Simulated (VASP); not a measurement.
VASP runs on RbBr (space group Fm-3m) share one base input (LDA (Ceperley-Alder, Perdew-Zunger), plane waves, VASP's LDA PAW potentials (set 64)) and change the settings named in each case.

KPOINTS:
```
Automatic mesh
0
Gamma
4 4 4
0 0 0
```

### INCAR
```
SYSTEM  =  RbBr
PREC  =  Accurate; ENCUT  =  300; LREAL  =  F
LASPH  =  T
EDIFF  =  1E-6; NELM  =  100; ALGO  =  Normal
LMAXMIX  =  4
ISMEAR  =  0; SIGMA  =  0.01
ISIF  =  2
LWAVE  =  F; LCHARG  =  F
```

POSCAR:
```
RbBr
4.899670
  0.0000000000   0.7071068052   0.7071068052
  0.7071068052   0.0000000000   0.7071068052
  0.7071068052   0.7071068052   0.0000000000
Rb Br
1 1
Direct
  0.0000000000   0.0000000000   0.0000000000
  0.5000000000   0.5000000000   0.5000000000
```

POTCAR, in this order: Rb_sv Br (LDA.64 set). Program: vasp_std.

```
change                                                   E(σ→0) (eV/atom)  pressure (GPa)  gap on the mesh (eV)
-------------------------------------------------------  ----------------  --------------  --------------------
base run                                                          -3.3360           -1.58                  3.88
EDIFF = 1E-01                                                     -3.3347           -1.77                  3.87
EDIFF = 1E-02                                                     -3.3358           -1.35                  3.89
EDIFF = 1E-03                                                     -3.3359           -1.21                  3.89
EDIFF = 1E-04                                                     -3.3360           -1.60                  3.88
EDIFF = 1E-05                                                     -3.3360           -1.58                  3.88
EDIFF = 1E-06                                                     -3.3360           -1.58                  3.88
EDIFF = 1E-08                                                     -3.3360           -1.58                  3.88
EDIFF = 1E-10                                                     -3.3360           -1.58                  3.88
EDIFF = 1E-12                                                     -3.3360           -1.58                  3.88
KPOINTS 1×1×1 Γ-centred mesh                                      -1.9340            8.06                     -
KPOINTS 1×1×1 Γ-centred mesh shifted by (0.5, 0.5, 0.5)           -3.7423           -5.61                     -
KPOINTS 2×2×2 Γ-centred mesh                                            ?               ?                     ?
```

Problem. Fill in the missing entries.

Solution. 
- KPOINTS 2×2×2 Γ-centred mesh, E(σ→0) (eV/atom): -3.2987
- KPOINTS 2×2×2 Γ-centred mesh, pressure (GPa): -1.26
- KPOINTS 2×2×2 Γ-centred mesh, gap on the mesh (eV): 3.84

Energies of different potentials or functionals have different zeros.

The structure comes from a computed database's RbBr entry; how it stands against other phases isn't given here. The cell was not relaxed at this level, its lattice was scaled by up to 2.5 %.
